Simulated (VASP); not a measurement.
Input of a VASP 6.6.1 run:

The input INCAR:

```
SYSTEM = Ta3NO3
PREC = Accurate
ENCUT = 600
EDIFF = 1E-6
ISMEAR = 1
SIGMA = 0.2
LREAL = .False.
LASPH = .True.
NELM = 100
ALGO = Fast
ISIF = 3
LWAVE = .False.
LCHARG = .False.
GGA = PE
IBRION = 2
NSW = 40
EDIFFG = -0.02
KPAR = 4
```

Contents of KPOINTS:

```
regular mesh
0
Gamma
  10 10 10
  0 0 0
```

The input POSCAR:

```
Ta3NO3
1.0
    4.4000000000      0.0000000000      0.0000000000
    0.0000000000      4.4000000000      0.0000000000
    0.0000000000      0.0000000000      4.4000000000
Ta N O
3 1 3
Direct
    0.0000000000      0.5000000000      0.5000000000
    0.5000000000      0.0000000000      0.5000000000
    0.5000000000      0.5000000000      0.0000000000
    0.5000000000      0.5000000000      0.5000000000
    0.5000000000      0.0000000000      0.0000000000
    0.0000000000      0.5000000000      0.0000000000
    0.0000000000      0.0000000000      0.5000000000
```

Potentials or basis: VASP PAW PBE potentials, release 64 (Ta_pv, N, O).

Command:

```bash
$ cat potpaw_PBE.64/Ta_pv/POTCAR potpaw_PBE.64/N/POTCAR potpaw_PBE.64/O/POTCAR > POTCAR
$ mpirun -np 4 vasp_std > vasp.out
```

(1) Estimate the band gap on the k mesh.

(2) Estimate the relaxed cell.

(3) Predict the space group after relaxing (to 0.05 Å).

(4) Estimate the relaxed volume.

Answers

(1) none (metal or under the smearing width).

(2) a = 4.312 Å, b = 4.312 Å, c = 4.312 Å, α = 90.00°, β = 90.00°, γ = 90.00°.

(3) Pm-3m (No. 221).

(4) 11.45 Å³/atom.

Run time: the PBE cell relaxation behind this (7 atoms in its input) needed 5.8 min of wall time on 4 MPI ranks of Intel Xeon Platinum 8175M (Skylake/Cascade Lake). The host was shared with other jobs, which can slow a run.
